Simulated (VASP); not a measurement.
Data:

```
AlNi
1.0
    2.89432     0.00000     0.00000
    0.00000     4.09318     0.00000
    0.00000     0.00000    25.25536
Al Ni
5 5
Direct
  0.50000   0.00000   0.33793
  0.50000   0.50000   0.41896
  0.50000   0.00000   0.50000
  0.50000   0.50000   0.58104
  0.50000   0.00000   0.66207
  0.00000   0.50000   0.33793
  0.00000   0.00000   0.41896
  0.00000   0.50000   0.50000
  0.00000   0.00000   0.58104
  0.00000   0.50000   0.66207
```

These are PBE GGA, VASP's PBE PAW potentials (set 64) (plane waves; VASP) values and carry that method's errors. Numerical set-up: PREC = Normal, EDIFF = 1E-5, 400 eV cut-off, 10×7×1 Γ-centred mesh, first-order Methfessel-Paxton smearing of 0.10 eV, potentials Al Ni.

Q: The ions are relaxed. What does this cell relax into?

A: 
```
AlNi
1.0
    2.89432     0.00000     0.00000
    0.00000     4.09318     0.00000
    0.00000     0.00000    25.25536
Al Ni
5 5
Cartesian
  1.44716   0.00000   8.46545
  1.44716   2.04659  10.56520
  1.44716   4.09318  12.62768
  1.44716   2.04659  14.69017
  1.44716   0.00000  16.78991
  0.00000   2.04659   8.62739
  0.00000   4.09318  10.61288
  0.00000   2.04659  12.62768
  0.00000   0.00000  14.64248
  0.00000   2.04659  16.62798
```

Q: How much energy does the relaxation gain?

A: The energy (σ→0) changes by -10.3 meV/atom, in 8 ionic steps.

The cell is a thin slab with vacuum, built from NiAl (CsCl type): (110) face. The run is not spin-polarised, so no magnetic state was tried.
